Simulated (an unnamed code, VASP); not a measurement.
## HfO2: VASP beside the unnamed code

Wanted: the spread between two codes on one cell, functional and k mesh. The cell is generated by rule, not measured, and may not be a known phase. The cell is taken from a series of runs on this material, whose earlier steps may have relaxed, scaled, displaced or heated it; both programs get it as it stands.

Method: plane waves, with VASP 6.6.1 beside it; PBEsol, in the unnamed code.

The structure was built from a prototype and need not be the compound's stable phase.

**1. Set-up**

It takes space group P-3m1 (No. 164, trigonal). Conventional cell: a = 3.219 Å, b = 3.219 Å, c = 5.219 Å, α = 90.00°, β = 90.00°, γ = 120.00°. Hf has 6 O at 2.09 Å nearest. O has 3 Hf at 2.09 Å nearest. Farther neighbours and most contacts between anions are not listed.

**2. VASP: zone-centre phonons, PBEsol**

Second derivatives magnify differences that forces hide, and they need a tight electronic threshold.

Lines of VASP's logs that name or quote its potential files are left out.

INCAR

```
SYSTEM = HfO2
PREC = Accurate
ENCUT = 600
EDIFF = 1E-08
NELM = 120
ISMEAR = 0
SIGMA = 0.01
LREAL = .FALSE.
ALGO = Normal
GGA = PS
NBANDS = 17
LASPH = .TRUE.
LORBIT = 11
LWAVE = .FALSE.
LCHARG = .FALSE.
ISIF = 2
IBRION = 8
LEPSILON = .TRUE.
GGA_COMPAT = .FALSE.
EFERMI = MIDGAP
KPAR = 2
```

POSCAR

```
HfO2
1.0
    3.2190735056      0.0000000000      0.0000000000
   -1.6095367528      2.7877994325      0.0000000000
    0.0000000000      0.0000000000      5.2193780117
Hf O
1 2
Direct
    0.0000000000      0.0000000000      0.0000000000
    0.3333333333      0.6666666667      0.1849017730
    0.6666666667      0.3333333333      0.8150982270
```

KPOINTS

```
Automatic mesh
0
Gamma
9 9 4
0 0 0
```

Potentials, in the order of the species: Hf_pv and O (PBE family, release 64).

Command:

```
$ mpirun -np 2 vasp_std
```

Numbers of over 12 decimals in the logs are rounded to 6 here.

The program printed:

```text
[banner, memory and clock lines left out]
running    2 mpi-ranks, on    1 nodes
 distrk:  each k-point on    1 cores,    2 groups
 distr:  one band on    1 cores,    1 groups

 POSCAR found type information on POSCAR HfO
 POSCAR found :  2 types and       3 ions
|                                                                             |
|               ----> ADVICE to this user running VASP <----                  |
|                                                                             |
|     You enforced a specific xc type in the INCAR file but a different       |
|     [... a line on the potential file left out ...]
|     I HOPE YOU KNOW WHAT YOU ARE DOING!                                     |
|                                                                             |

 LDA part: xc-table for (Slater+PW92), standard interpolation
 POSCAR, INCAR and KPOINTS ok, starting setup
 FFT: planning ... GRIDC
 FFT: planning ... GRID_SOFT
 FFT: planning ... GRID
 WAVECAR not read
 entering main loop
       N       E                     dE             d eps       ncg     rms          rms(c)
DAV:   1     0.119121689814E+03    0.11912E+03   -0.13417E+04  1462   0.136E+03
DAV:   2    -0.299624220747E+02   -0.14908E+03   -0.14558E+03  1938   0.312E+02
DAV:   3    -0.358867481269E+02   -0.59243E+01   -0.59079E+01  1830   0.584E+01
DAV:   4    -0.359358854989E+02   -0.49137E-01   -0.49123E-01  1951   0.582E+00
DAV:   5    -0.359364908542E+02   -0.60536E-03   -0.60531E-03  1879   0.586E-01    0.593E+01
DAV:   6    -0.312371733214E+02    0.46993E+01   -0.23261E+01  1629   0.328E+01    0.494E+01
DAV:   7    -0.310581958740E+02    0.17898E+00   -0.13711E+00  1668   0.931E+00    0.266E+01
DAV:   8    -0.310290453790E+02    0.29150E-01   -0.20849E-01  2045   0.382E+00    0.505E+00
DAV:   9    -0.310193679064E+02    0.96775E-02   -0.29231E-02  1819   0.154E+00    0.264E+00
DAV:  10    -0.310200938009E+02   -0.72589E-03   -0.31943E-03  1841   0.438E-01    0.489E-01
DAV:  11    -0.310200747274E+02    0.19074E-04   -0.18397E-04  1927   0.113E-01    0.746E-02
DAV:  12    -0.310201643599E+02   -0.89633E-04   -0.93983E-05  1602   0.604E-02    0.516E-02
DAV:  13    -0.310201658505E+02   -0.14906E-05   -0.25095E-06  2021   0.128E-02    0.300E-02
DAV:  14    -0.310201666489E+02   -0.79841E-06   -0.14057E-06  1623   0.749E-03    0.115E-02
DAV:  15    -0.310201666108E+02    0.38088E-07   -0.55691E-08  1966   0.171E-03    0.508E-04
DAV:  16    -0.310201666145E+02   -0.36564E-08   -0.53535E-09  1295   0.567E-04
   1 F= -.31020167E+02 E0= -.31020167E+02  d E =0.000000E+00
 Linear response reoptimize wavefunctions to high precision
DAV:   1    -0.310201666060E+02    0.84719E-08   -0.15866E-09  1530   0.310E-04
DAV:   2    -0.310201666061E+02   -0.70258E-10   -0.11930E-10   856   0.890E-05
 Linear response G [H, r] |phi>, progress :
  Direction:   1
       N       E                     dE             d eps       ncg     rms
RMM:   1    -0.945275462536E+02   -0.94528E+02    0.80053E+02  2157   0.193E+02
RMM:   2    -0.883957702748E+02    0.61318E+01   -0.24139E+01  2441   0.333E+01
RMM:   3    -0.884490104903E+02   -0.53240E-01   -0.82900E-01  2875   0.449E+00
RMM:   4    -0.884573398906E+02   -0.83294E-02   -0.50478E-02  3074   0.107E+00
RMM:   5    -0.884577477967E+02   -0.40791E-03   -0.48767E-03  2984   0.243E-01
RMM:   6    -0.884577773648E+02   -0.29568E-04   -0.50760E-04  3081   0.664E-02
RMM:   7    -0.884577791647E+02   -0.17999E-05   -0.10166E-04  3028   0.205E-02
RMM:   8    -0.884577780152E+02    0.11494E-05   -0.45138E-06  3060   0.965E-03
RMM:   9    -0.884577782741E+02   -0.25885E-06    0.16544E-04  2930   0.657E-03
RMM:  10    -0.884577776308E+02    0.64329E-06    0.11429E-04  2760   0.566E-03
RMM:  11    -0.884577778969E+02   -0.26607E-06   -0.12394E-04  2571   0.539E-03
RMM:  12    -0.884577773174E+02    0.57946E-06   -0.14700E-04  2328   0.523E-03
RMM:  13    -0.884577776546E+02   -0.33725E-06   -0.14620E-04  2259   0.516E-03
 Linear response G [H, r] |phi>, progress :
  Direction:   2
       N       E                     dE             d eps       ncg     rms
RMM:   1    -0.935986941445E+02   -0.93599E+02    0.79733E+02  2132   0.192E+02
RMM:   2    -0.891831950685E+02    0.44155E+01   -0.24567E+01  2446   0.335E+01
RMM:   3    -0.892327111367E+02   -0.49516E-01   -0.80910E-01  2847   0.452E+00
RMM:   4    -0.892396505040E+02   -0.69394E-02   -0.64932E-02  3074   0.113E+00
RMM:   5    -0.892397456670E+02   -0.95163E-04   -0.68030E-03  2973   0.272E-01
RMM:   6    -0.892397313085E+02    0.14359E-04   -0.76475E-04  3077   0.769E-02
RMM:   7    -0.892397223249E+02    0.89836E-05   -0.10201E-04  3027   0.233E-02
RMM:   8    -0.892397207564E+02    0.15685E-05   -0.41597E-05  3057   0.100E-02
RMM:   9    -0.892397206545E+02    0.10192E-06    0.17874E-03  2934   0.624E-03
[...]
RMM:   4    -0.456910397420E+00   -0.15867E-01   -0.93537E-03  5645   0.734E-01    0.161E-01
RMM:   5    -0.458239618183E+00   -0.13292E-02   -0.13649E-04  5602   0.838E-02    0.129E-01
RMM:   6    -0.461144967130E+00   -0.29053E-02   -0.74441E-05  5259   0.738E-02    0.772E-03
RMM:   7    -0.461151108241E+00   -0.61411E-05   -0.37386E-06  5768   0.134E-02    0.459E-03
RMM:   8    -0.461276973487E+00   -0.12587E-03   -0.10517E-06  5651   0.708E-03    0.146E-03
[...]
RMM:   3    -0.215106185352E+00    0.90005E-03   -0.99354E-04  5830   0.171E-01    0.547E-01
RMM:   4    -0.214366943781E+00    0.73924E-03   -0.15881E-04  6526   0.804E-02    0.226E-01
RMM:   5    -0.214000993474E+00    0.36595E-03   -0.18501E-05  6646   0.325E-02    0.196E-02
RMM:   6    -0.214018253863E+00   -0.17260E-04   -0.50803E-06  6497   0.108E-02    0.200E-02
RMM:   7    -0.214020340125E+00   -0.20863E-05   -0.31750E-08  7217   0.313E-03    0.139E-02
RMM:   8    -0.214013326417E+00    0.70137E-05   -0.12343E-06  6693   0.151E-03    0.742E-04
RMM:   9    -0.214012536265E+00    0.79015E-06   -0.22549E-06  7345   0.496E-04    0.320E-04
RMM:  10    -0.214012646039E+00   -0.10977E-06   -0.13159E-06  6920   0.246E-04    0.491E-05
RMM:  11    -0.214012700213E+00   -0.54174E-07   -0.87460E-07  7452   0.167E-04    0.380E-05
RMM:  12    -0.214012722797E+00   -0.22585E-07   -0.42470E-07  7106   0.136E-04    0.236E-05
RMM:  13    -0.214012727635E+00   -0.48382E-08   -0.15673E-07  6965   0.125E-04    0.166E-05
RMM:  14    -0.214012727801E+00   -0.16599E-09   -0.77969E-08  6461   0.121E-04    0.773E-06
 first order change of Fermi-energy   0.29702E-04
 force on displaced ion       1 direction 1 :  -7.695   0.000   0.000
 Born effective charge ion    1 direction 1 :   6.077   0.000   0.000
 Linear response progress:
  Degree of freedom:   2/  4
       N       E                     dE             d eps       ncg     rms          rms(c)
RMM:   1    -0.271000234681E+00   -0.27100E+00    0.21848E+00  1867   0.966E+00
RMM:   2    -0.265482475797E+00    0.55178E-02   -0.32988E-02  2212   0.130E+00    0.404E-01
RMM:   3    -0.264002632290E+00    0.14798E-02   -0.10885E-03  2563   0.205E-01    0.203E-01
RMM:   4    -0.263098224250E+00    0.90441E-03   -0.27453E-04  2865   0.101E-01    0.120E-01
RMM:   5    -0.262620060129E+00    0.47816E-03   -0.21411E-04  2775   0.967E-02    0.219E-02
RMM:   6    -0.262643015558E+00   -0.22955E-04   -0.15073E-05  3026   0.211E-02    0.236E-02
RMM:   7    -0.262672504346E+00   -0.29489E-04   -0.21098E-06  2789   0.839E-03    0.144E-02
RMM:   8    -0.262680839205E+00   -0.83349E-05   -0.20256E-07  2987   0.317E-03    0.729E-03
RMM:   9    -0.262685172052E+00   -0.43328E-05   -0.14870E-06  2713   0.247E-03    0.101E-03
RMM:  10    -0.262685416942E+00   -0.24489E-06   -0.77455E-07  3316   0.756E-04    0.367E-04
RMM:  11    -0.262685968794E+00   -0.55185E-06   -0.24335E-06  2927   0.429E-04    0.174E-04
RMM:  12    -0.262685941171E+00    0.27623E-07   -0.16508E-06  3113   0.200E-04    0.135E-04
RMM:  13    -0.262685968059E+00   -0.26887E-07   -0.86135E-07  3086   0.154E-04    0.319E-05
RMM:  14    -0.262685980383E+00   -0.12325E-07   -0.35360E-07  3303   0.130E-04    0.103E-05
RMM:  15    -0.262685982207E+00   -0.18232E-08   -0.21466E-07  3046   0.123E-04    0.722E-06
RMM:  16    -0.262685988710E+00   -0.65037E-08   -0.11212E-07  2958   0.121E-04    0.267E-06
RMM:  17    -0.262685990121E+00   -0.14112E-08   -0.64883E-08  2625   0.120E-04    0.179E-06
 first order change of Fermi-energy   0.91743E-05
 force on displaced ion       1 direction 3 :  -0.000   0.000 -21.197
 Born effective charge ion    1 direction 3 :   0.000   0.000   2.072
 Linear response progress:
  Degree of freedom:   3/  4
       N       E                     dE             d eps       ncg     rms          rms(c)
RMM:   1    -0.365398357359E+00   -0.36540E+00    0.29948E-01 12812   0.388E+00
RMM:   2    -0.360063850090E+00    0.53345E-02   -0.80977E-03  8924   0.641E-01    0.903E-01
RMM:   3    -0.361316220311E+00   -0.12524E-02   -0.68264E-04  8523   0.175E-01    0.536E-01
RMM:   4    -0.363584751704E+00   -0.22685E-02   -0.69938E-04  8525   0.181E-01    0.398E-02
RMM:   5    -0.363316493548E+00    0.26826E-03   -0.32708E-05  9176   0.351E-02    0.308E-02
RMM:   6    -0.363233734784E+00    0.82759E-04   -0.25578E-06  9764   0.101E-02    0.244E-02
RMM:   7    -0.363223293454E+00    0.10441E-04   -0.32545E-07  9373   0.353E-03    0.652E-03
RMM:   8    -0.363216466028E+00    0.68274E-05   -0.11735E-07  9656   0.126E-03    0.164E-03
RMM:   9    -0.363221246315E+00   -0.47803E-05   -0.16929E-07 10408   0.662E-04    0.619E-04
RMM:  10    -0.363220553793E+00    0.69252E-06    0.14545E-08 10295   0.331E-04    0.104E-04
RMM:  11    -0.363220447470E+00    0.10632E-06   -0.19564E-07 10940   0.227E-04    0.591E-05
RMM:  12    -0.363220488202E+00   -0.40732E-07   -0.12000E-07 11029   0.199E-04    0.129E-05
RMM:  13    -0.363220506311E+00   -0.18109E-07   -0.76612E-08 10611   0.192E-04    0.983E-06
RMM:  14    -0.363220509996E+00   -0.36852E-08   -0.14242E-08 10516   0.190E-04    0.121E-06
 first order change of Fermi-energy  -0.18511E-04
 force on displaced ion       2 direction 1 :  -9.865   0.001   0.002
 Born effective charge ion    2 direction 1 :  -3.039  -0.000  -0.000
 Linear response progress:
  Degree of freedom:   4/  4
       N       E                     dE             d eps       ncg     rms          rms(c)
RMM:   1    -0.381546588405E+00   -0.38155E+00    0.27036E-01  3323   0.373E+00
RMM:   2    -0.375774861617E+00    0.57717E-02   -0.74924E-03  2214   0.594E-01    0.733E-01
RMM:   3    -0.376595011754E+00   -0.82015E-03   -0.10855E-03  2351   0.192E-01    0.462E-01
RMM:   4    -0.378304600633E+00   -0.17096E-02   -0.87413E-04  2262   0.185E-01    0.362E-02
RMM:   5    -0.378034918502E+00    0.26968E-03   -0.54976E-05  2339   0.407E-02    0.251E-02
RMM:   6    -0.377805094123E+00    0.22982E-03   -0.89488E-06  2401   0.227E-02    0.132E-02
RMM:   7    -0.377816814376E+00   -0.11720E-04   -0.85560E-07  2618   0.434E-03    0.714E-03
RMM:   8    -0.377826462709E+00   -0.96483E-05   -0.30604E-07  2480   0.251E-03    0.140E-03
RMM:   9    -0.377824465721E+00    0.19970E-05   -0.12898E-07  2609   0.102E-03    0.404E-04
RMM:  10    -0.377824218190E+00    0.24753E-06    0.14471E-08  2639   0.418E-04    0.388E-04
RMM:  11    -0.377824327153E+00   -0.10896E-06   -0.51887E-08  2674   0.241E-04    0.217E-04
RMM:  12    -0.377824577493E+00   -0.25034E-06   -0.29830E-08  2745   0.208E-04    0.328E-05
RMM:  13    -0.377824507387E+00    0.70106E-07   -0.48439E-08  2814   0.159E-04    0.986E-06
RMM:  14    -0.377824509057E+00   -0.16694E-08   -0.19310E-08  2838   0.150E-04    0.429E-06
 first order change of Fermi-energy  -0.16309E+01
 force on displaced ion       2 direction 3 :  -0.000  -0.000 -14.157
 Born effective charge ion    2 direction 3 :   0.000   0.000  -1.036
 Born effective charges drift removed
 Linear response finished
```

[end of part 1 of 3]

[Lines on the potential files, build, host, timing and source positions are cut from VASP's logs without a mark.]

[Logs are printed without paths, hosts, clocks, repeated set-up lines and the standing remarks that a program may print on its own settings, such as how far it seeks lower states.]

[Hosts, paths, dates, database ids (printed as entryN), source tags and the programs' standing remarks are cut or masked in the printed files.]

[VASP runs that did not converge can be left out without a line of their own.]
